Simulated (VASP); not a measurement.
The input files of a VASP run:

POSCAR:
```
EuS
1
    0.0000000000     3.0447000000     3.0447000000
    3.0447000000     0.0000000000     3.0447000000
    3.0447000000     3.0447000000     0.0000000000
Eu S
1 1
Direct
  0.0000000000   0.0000000000   0.0000000000
  0.5000000000   0.5000000000   0.5000000000
```

### INCAR
```
SYSTEM = EuS
PREC = Accurate
ENCUT = 400
EDIFF = 1E-6
NELM = 100
ALGO = Normal
LREAL = .FALSE.
LASPH = .TRUE.
ISMEAR = 0
SIGMA = 0.05
GGA = PE
LMAXMIX = 6
LWAVE = .FALSE.
LCHARG = .FALSE.
ISIF = 2
ICHARG = 11
```

**KPOINTS**
```
Automatic mesh
0
Gamma
6 6 6
0 0 0
```

POTCAR, in this order: Eu_2 S (PBE.64 set). Program: vasp_std.

What VASP printed:

**standard output**
```
 POSCAR found type information on POSCAR EuS
 POSCAR found :  2 types and       2 ions
 Reading from existing POTCAR
 Reading from existing POTCAR
 LDA part: xc-table for (Slater+PW92), standard interpolation
 WARNING: stress and forces are not correct
 POSCAR, INCAR and KPOINTS ok, starting setup
 WAVECAR not read
 WARNING: CHGCAR is incomplete

 -----------------------------------------------------------------------------
|                                                                             |
|     EEEEEEE  RRRRRR   RRRRRR   OOOOOOO  RRRRRR      ###     ###     ###     |
|     E        R     R  R     R  O     O  R     R     ###     ###     ###     |
|     E        R     R  R     R  O     O  R     R     ###     ###     ###     |
|     EEEEE    RRRRRR   RRRRRR   O     O  RRRRRR       #       #       #      |
|     E        R   R    R   R    O     O  R   R                               |
|     E        R    R   R    R   O     O  R    R      ###     ###     ###     |
|     EEEEEEE  R     R  R     R  OOOOOOO  R     R     ###     ###     ###     |
|                                                                             |
|     ICHARG>10                                                               |
|                                                                             |
|       ---->  I REFUSE TO CONTINUE WITH THIS SICK JOB ... BYE!!! <----       |
|                                                                             |
 -----------------------------------------------------------------------------
```

Question: Read the log: what went wrong, and how is it fixed?

Answer: The cause: ICHARG = 11 asks for a fixed density, but there is no CHGCAR. VASP stops with an error: ERROR: charge density could not be read from file CHGCAR for ICHARG>10 ----> I REFUSE TO CONTINUE WITH THIS SICK JOB ... BYE!!! <---- To mend it, run self-consistently first and keep its CHGCAR, or remove ICHARG. The plain static run on this cell (PBE GGA, plane waves, VASP's PBE PAW potentials (set 64)) converges, and its OSZICAR ends with
```
   1 F= -.10541433E+02 E0= -.10541433E+02  d E =-.212643E-13
```

The compound is EuS in the rock salt structure. The cell was not relaxed at this level. The 4f electrons are frozen in the core of the lanthanide potential, so 4f levels, which can set the real gap, and their magnetism are missing.
